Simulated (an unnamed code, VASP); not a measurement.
# Cross-check of CaLa4Al2Si5O20 (lanthanum aluminosilicate glass) between VASP and the unnamed code, part 2 of 2

Aim: how closely do two programs agree when they are given the same cell, functional and k mesh? Of the first pair: The structure shown is the start of the unnamed-code relaxation below; VASP solves that cell, so the two are compared at the walk's first step.

VASP 6.6.1 and the unnamed code.

So far. Step 3 (VASP: single point, PBE, start cell, pair 1): The run ends at a pressure of 4.98 GPa, with forces up to 3.5 eV/Å.

### Step 6. VASP: single point, PBE, cell relaxed in part, pair 2

Level of this step: PBE; plane waves and PAW (Si, La, Al, Ca_sv, O) (VASP).

The same cell, functional, mesh and smearing now go to VASP, with its own data sets.

INCAR

```
SYSTEM = CaLa4Al2Si5O20
PREC = Accurate
ENCUT = 600
EDIFF = 1E-06
NELM = 200
ISMEAR = -1
SIGMA = 0.05
LREAL = Auto
ALGO = Normal
GGA = PE
NBANDS = 124
LASPH = .TRUE.
LORBIT = 11
LWAVE = .FALSE.
LCHARG = .FALSE.
ISIF = 2
GGA_COMPAT = .FALSE.
EFERMI = MIDGAP
LMAXMIX = 6
```

POSCAR

```
CaLa4Al2Si5O20
1.0
    7.8328956215      0.0000000000      0.0000000000
    0.0000000000      7.8328956215      0.0000000000
    0.0000000000      0.0000000000      7.8328956215
Si La Al Ca O
5 4 2 1 20
Direct
    0.6442407773      0.3395414629      0.7202152895
    0.3036101411      0.7429251978      0.2980471901
    0.1345832650      0.4715960138      0.5470972806
    0.6166924422      0.7185000977      0.5738422040
    0.9339403122      0.3313068291      0.2377327660
    0.9544078477      0.0314366588      0.6012411272
    0.6787962010      0.0547123220      0.9777288656
    0.8604421782      0.6157485689      0.8782775898
    0.5372942592      0.4353995170      0.2140702300
    0.2569968839      0.0987650840      0.1767328272
    0.3625314275      0.1521543950      0.5568979873
    0.2942865266      0.8095798239      0.8527738836
    0.8428591074      0.2860063463      0.7607068654
    0.0855730787      0.6055350246      0.6982493117
    0.1808258677      0.9074325353      0.2758262197
    0.5798585343      0.3913726647      0.9136568618
    0.4796162406      0.7612500941      0.4191956100
    0.5701215346      0.7684362979      0.7705979909
    0.0937090652      0.2487272186      0.1347193382
    0.8537842736      0.5101284475      0.1614052499
    0.3911637776      0.1961728703      0.3339328630
    0.3760292153      0.6712528444      0.1156702156
    0.2131727157      0.5748514259      0.3819499318
    0.9853458358      0.3527604925      0.4452807476
    0.6299690031      0.4992025100      0.5780244684
    0.9138467419      0.9012119694      0.8789595239
    0.2671044506      0.3403324656      0.6307060485
    0.7676477416      0.2012051780      0.2313045916
    0.5671827103      0.1581773022      0.6538175807
    0.2348321696      0.9841717142      0.6271278867
    0.3919521843      0.0390382383      0.0092704775
    0.7992124899      0.7947033895      0.5228589762
```

KPOINTS

```
Automatic mesh
0
Gamma
1 1 1
0 0 0
```

PAW data sets: Si, La, Al, Ca_sv and O (PBE family, release 64).

Launch:

```console
$ mpirun -np 4 vasp_gam
```

The program printed:

```text
[... set-up lines as in an earlier step ...]
 entering main loop
       N       E                     dE             d eps       ncg     rms          rms(c)
DAV:   1     0.406213401879E+04    0.40621E+04   -0.95326E+04   340   0.272E+03
DAV:   2     0.134447881194E+04   -0.27177E+04   -0.24954E+04   288   0.810E+02
DAV:   3     0.222669017700E+03   -0.11218E+04   -0.97015E+03   304   0.335E+02
DAV:   4    -0.189663752907E+03   -0.41233E+03   -0.38103E+03   344   0.169E+02
[...]
DAV:  17    -0.250095177415E+03   -0.27698E-05   -0.22199E-05   440   0.195E-02    0.884E-03
DAV:  18    -0.250095177689E+03   -0.27377E-06   -0.19438E-05   344   0.151E-02    0.495E-03
DAV:  19    -0.250095177320E+03    0.36930E-06   -0.24700E-06   240   0.997E-03
   1 F= -.25009518E+03 E0= -.25009518E+03  d E =-.195674E-16
```

Parts of OUTCAR (step 6):

```text
  Total        4.2967143      0.4119244     -3.7714214      3.1808283      3.0267914     -4.3077298
  in kB       14.3245188      1.3732862    -12.5732811     10.6043435     10.0908108    -14.3612426
  external PRESSURE =       1.0415080 kB  Pullay stress =       0.0000000 kB

 POSITION                                       TOTAL-FORCE (eV/Angst)
 -----------------------------------------------------------------------------------
      5.04627      2.65959      5.64137        -0.014142      0.026722      0.005090
      2.37815      5.81926      2.33457        -0.009297      0.001997      0.032102
      1.05418      3.69396      4.28536        -0.046418     -0.013826     -0.011218
      4.83049      5.62794      4.49485        -0.040921     -0.014029     -0.025546
      7.31546      2.59509      1.86214         0.002378      0.002283      0.022479
      7.47578      0.24624      4.70946        -0.005488     -0.023820      0.000651
      5.31694      0.42856      7.65845        -0.014802      0.016461      0.003548
      6.73975      4.82309      6.87946         0.025059      0.009039      0.004407
      4.20857      3.41044      1.67679         0.009182     -0.028133     -0.030785
      2.01303      0.77362      1.38433        -0.005828      0.034486      0.006487
      2.83967      1.19181      4.36212         0.026083      0.035566      0.016826
      2.30512      6.34135      6.67969        -0.035564     -0.023721      0.012937
      6.60203      2.24026      5.95854         0.076865     -0.018876      0.003982
      0.67028      4.74309      5.46931        -0.042050      0.033796      0.045937
[...]
-----------------------------------------------------------------------------------
    total drift:                               -0.000938     -0.002673      0.000844

  FREE ENERGIE OF THE ION-ELECTRON SYSTEM (eV)
  ---------------------------------------------------
  free  energy   TOTEN  =      -250.0951773197 eV

  energy  without entropy=     -250.0951773197  energy(sigma->0) =     -250.09517732

[... 1 part as in an earlier step ...]

[... 2 further parts left out ...]
[key lines of the parts left out:]
E-fermi :   4.7647
```

The run ends at a pressure of 0.10 GPa, with forces up to 0.099 eV/Å.

### Step 7. Comparison

What differs besides the data sets and the points named for the pairs above, as far as they apply: the cutoff is 420 eV in the unnamed code and 600 eV in VASP (PREC = Accurate, projectors in real space); the unnamed code's pressure holds a Pulay correction, VASP's none. Total energies have different zeros and are not compared.

The two programs side by side:

```csv
quantity,unnamed code,VASP,difference
pressure (GPa),0.24,0.10,+0.14
gap on the k mesh (eV),3.967,3.988,-0.020
```

Forces on 8 of the 32 atoms, those with the largest forces and the largest differences (eV/Å; atoms numbered as in POSCAR):

```csv
atom,"unnamed code x, y, z","VASP x, y, z"
O13,"0.005, 0.001, -0.003","0.077, -0.019, 0.004"
O14,"0.001, 0.004, -0.003","-0.042, 0.034, 0.046"
O16,"0.002, 0.000, -0.007","-0.014, 0.018, 0.062"
O20,"0.000, 0.008, 0.002","-0.022, 0.054, -0.035"
O22,"0.004, -0.002, -0.004","0.039, -0.042, -0.038"
O27,"0.012, -0.036, -0.019","0.055, -0.079, -0.008"
O28,"-0.003, -0.004, -0.001","-0.051, -0.039, -0.022"
O32,"0.003, -0.003, 0.001","0.086, 0.048, -0.010"
```

The forces differ by 28 meV/Å r.m.s., which is 92.9 % of the r.m.s. force of 0.030 eV/Å (both taken over all components). A gap on the mesh is an upper bound, since the band edges may lie between its points.

### Step 8. Summary of results

| Item | Value |
| --- | --- |
| r.m.s. force difference (single point, PBE, start cell, pair 1) | 3.0 % of the r.m.s. force |
| r.m.s. force difference (single point, PBE, cell relaxed in part, pair 2) | 28 meV/Å |

The r.m.s. force difference is 28 meV/Å (single point, PBE, cell relaxed in part, pair 2), beyond the 12 meV/Å picked in this series as the mark of a large difference. What causes the difference of the single point, PBE, start cell, pair 1 pair stays open here. What causes the difference of the single point, PBE, cell relaxed in part, pair 2 pair stays open here. Such differences can come from data sets, numerical settings and the points named under the comparisons, not from the functional's error against experiment.

[Lines on the potential files, build, host, timing and source positions are cut from VASP's logs without a mark.]

[Logs are printed without paths, hosts, clocks, repeated set-up lines and the standing remarks that a program may print on its own settings, such as how far it seeks lower states.]

[Hosts, paths, dates, database ids (printed as entryN), source tags and the programs' standing remarks are cut or masked in the printed files.]

[VASP runs that did not converge can be left out without a line of their own.]
